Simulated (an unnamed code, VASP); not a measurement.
# One calculation of EuBrCl, two programs

```xyz
3
Lattice="4.4172 0.0000 0.0000 -2.2086 3.8254 0.0000 0.0000 0.0000 32.0000" Properties=species:S:1:pos:R:3 pbc="T T T"
Eu    0.0000    0.0000   16.0864
Cl    0.0000    2.5503   17.4761
Br    2.2086    1.2751   14.4375
```

The cell was built by a generator and needn't be a form met in nature.

Alike in both runs: functional PBE; dispersion D3(BJ); k mesh 6 × 6 × 1; occupations gaussian, width 0.02 eV; collinear spin; Hubbard terms Eu f U = 6.0 eV.

The unnamed code relaxed the structure, and its values are those at the end. VASP's run is a single point on that final structure, the one shown.

|  | VASP | unnamed code |
| --- | --- | --- |
| version | VASP 6.6.1 | unnamed code |
| potentials or method | VASP PAW PBE potentials, release 64 (Eu, Cl, Br) | scalar-relativistic, plane waves, PAW |
| plane-wave cutoff (eV) | 520 | 420 |
| valence electrons in the cell | 31 | 31 |

VASP gave:

```
gap on the k mesh at the Fermi level (eV)                     : 3.16
least direct gap on the mesh (eV)                             : 3.24
rms of the force components (eV/Å)                            : 0.008
net moment per atom (μB)                                      : 2.33
size of the moment on the site where the two differ most (μB) : 6.74
```

Q: Estimate the unnamed code's values.

A: gap on the k mesh at the Fermi level (eV): 3.73; least direct gap on the mesh (eV): 3.86; rms of the force components (eV/Å): 0.001; net moment per atom (μB): 2.33; size of the moment on the site where the two differ most (μB): 6.87.

Site moments also hang on the region over which each program counts them. The programs project onto different local orbitals, so the same U acts differently. The unnamed code warned: «xc_potential_rough_in_thin_density».

Caveats: spin-orbit coupling is left out, which moves the levels of the heavy elements. The state reached can hang on the start; a lower one may exist.

Run times:

- unnamed code: 20 s of wall time on 4 threads of an Arm Neoverse V2, started by `dft run input.yaml --threads 4 --pin off --max-ram 10240MiB --backend cpu --events-out ev --progress --plain --runs-dir out`.

Each run was timed once on a host shared with other jobs, which can slow it. The unnamed code's time covers its whole relaxation, of 3 steps. The unnamed code was a development build. These times show the scale of the cost.
